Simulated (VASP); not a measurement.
# Rh₃Si₄: schottky barrier of Si and Rh

Rh₃Si₄, interface, 28 atoms in the cell. PBE, metal-semiconductor superlattice; PAW potentials Rh_pv, Si (PBE set).

Materials: Si, Rh; Interface: (001); Units of each material: 4, 3.

## Input

INCAR.step1:
```
ALGO = Normal
EDIFF = 1E-7
EDIFFG = -0.005
ENCUT = 370
IBRION = 2
ISIF = 3
ISMEAR = 0
KPAR = 4
LASPH = True
LCHARG = False
LREAL = False
LWAVE = False
NELM = 100
NSW = 30
PREC = Accurate
SIGMA = 0.05
```

INCAR.step2, as INCAR.step1 but for:
```
- EDIFF = 1E-7
- EDIFFG = -0.005
- IBRION = 2
- ISIF = 3
- NSW = 30
+ EDIFF = 1E-6
+ LVHAR = True
```

INCAR.step3:
```
ALGO = Normal
EDIFF = 1E-6
EDIFFG = -0.01
ENCUT = 350
IBRION = 2
ISIF = 3
ISMEAR = 1
KPAR = 4
LASPH = True
LATTICE_CONSTRAINTS = .FALSE. .FALSE. .TRUE.
LCHARG = False
LREAL = False
LWAVE = False
NELM = 100
NSW = 20
PREC = Accurate
SIGMA = 0.15
```

INCAR.step4:
```
ALGO = Normal
AMIN = 0.01
EDIFF = 1E-6
EDIFFG = -0.04
ENCUT = 370
IBRION = 2
ISIF = 3
ISMEAR = 1
KPAR = 4
LASPH = True
LATTICE_CONSTRAINTS = .FALSE. .FALSE. .TRUE.
LCHARG = False
LREAL = Auto
LVHAR = True
LWAVE = False
NCORE = 1
NELM = 100
NSW = 40
PREC = Accurate
SIGMA = 0.1
```

KPOINTS.step1:
```
k-points
0
Gamma
  7 7 7
```

KPOINTS.step2:
```
k-points
0
Gamma
  6 6 4
```

KPOINTS.step3:
```
k-points
0
Gamma
  8 8 8
```

KPOINTS.step4:
```
k-points
0
Gamma
  6 6 1
```

POSCAR.step1:
```
Si
1.0
    0.0000000000      2.7218511900      2.7218511900
    2.7218511900      0.0000000000      2.7218511900
    2.7218511900      2.7218511900      0.0000000000
Si
2
Direct
    0.0000000000      0.0000000000      0.0000000000
    0.2500000000      0.2500000000      0.2500000000
```

POSCAR.step2:
```
Si
1.0
    3.8666849916      0.0000000000      0.0000000000
    0.0000000000      3.8666849916      0.0000000000
    0.0000000000      0.0000000000      5.4683183565
Si
4
Direct
    0.0000000000      0.0000000000      0.0000000000
    0.0000000000      0.5000000000      0.2500000000
    0.5000000000      0.5000000000      0.5000000000
    0.5000000000      0.0000000000      0.7500000000
```

POSCAR.step3:
```
Rh
1.0
    3.8666849916      0.0000000000      0.0000000000
    0.0000000000      3.8666849916      0.0000000000
    0.0000000000      0.0000000000      3.6576155423
Rh
4
Direct
    0.0000000000      0.0000000000      0.0000000000
    0.5000000000      0.5000000000      0.0000000000
    0.5000000000      0.0000000000      0.5000000000
    0.0000000000      0.5000000000      0.5000000000
```

POSCAR.step4:
```
Si4Rh3
1.0
    3.8666849916      0.0000000000      0.0000000000
    0.0000000000      3.8666849916      0.0000000000
    0.0000000000      0.0000000000     34.2058510835
Si Rh
16 12
Direct
    0.0000000000      0.0000000000      0.0000000000
    0.0000000000      0.5000000000      0.0399662500
    0.5000000000      0.5000000000      0.0799325000
    0.5000000000      0.0000000000      0.1198987490
    0.0000000000      0.0000000000      0.1598649990
    0.0000000000      0.5000000000      0.1998312490
    0.5000000000      0.5000000000      0.2397974990
    0.5000000000      0.0000000000      0.2797637490
    0.0000000000      0.0000000000      0.3197299980
    0.0000000000      0.5000000000      0.3596962480
    0.5000000000      0.5000000000      0.3996624980
    0.5000000000      0.0000000000      0.4396287480
    0.0000000000      0.0000000000      0.4795949980
    0.0000000000      0.5000000000      0.5195612470
    0.5000000000      0.5000000000      0.5595274970
    0.5000000000      0.0000000000      0.5994937470
    0.0000000000      0.0000000000      0.6610666630
    0.5000000000      0.5000000000      0.6610666630
    0.5000000000      0.0000000000      0.7163149490
    0.0000000000      0.5000000000      0.7163149490
    0.0000000000      0.0000000000      0.7715632350
    0.5000000000      0.5000000000      0.7715632350
    0.5000000000      0.0000000000      0.8268115210
    0.0000000000      0.5000000000      0.8268115210
    0.0000000000      0.0000000000      0.8820598070
    0.5000000000      0.5000000000      0.8820598070
    0.5000000000      0.0000000000      0.9373080930
    0.0000000000      0.5000000000      0.9373080930
```

Commands (each step's output is kept before the next begins):
```
cat potpaw_PBE.64/Si/POTCAR > POTCAR
cp INCAR.step1 INCAR
cp KPOINTS.step1 KPOINTS
cp POSCAR.step1 POSCAR
mpirun -np 4 vasp_std > vasp.out
rm WAVECAR CHG
cp INCAR.step2 INCAR
cp KPOINTS.step2 KPOINTS
cp POSCAR.step2 POSCAR
mpirun -np 4 vasp_std > vasp.out
cat potpaw_PBE.64/Rh_pv/POTCAR > POTCAR
rm WAVECAR CHG
cp INCAR.step3 INCAR
cp KPOINTS.step3 KPOINTS
cp POSCAR.step3 POSCAR
mpirun -np 4 vasp_std > vasp.out
cat potpaw_PBE.64/Si/POTCAR potpaw_PBE.64/Rh_pv/POTCAR > POTCAR
rm WAVECAR CHG
cp INCAR.step4 INCAR
cp KPOINTS.step4 KPOINTS
cp POSCAR.step4 POSCAR
mpirun -np 4 vasp_std > vasp.out
```

## Result

- Barrier for holes (eV): 0.29
- Barrier for electrons (eV): 0.36
- Barrier for holes by core potentials (eV): 0.24
- Semiconductor's gap (eV): 0.65

Limits: one abrupt interface was tried, with the metal strained onto the semiconductor; the two barriers add up to the semiconductor's gap, which PBE gives too small.

VASP 6.6.1 took 7820 s on 4 cores (Intel Xeon Platinum 8488C (Sapphire Rapids)), a shared host.
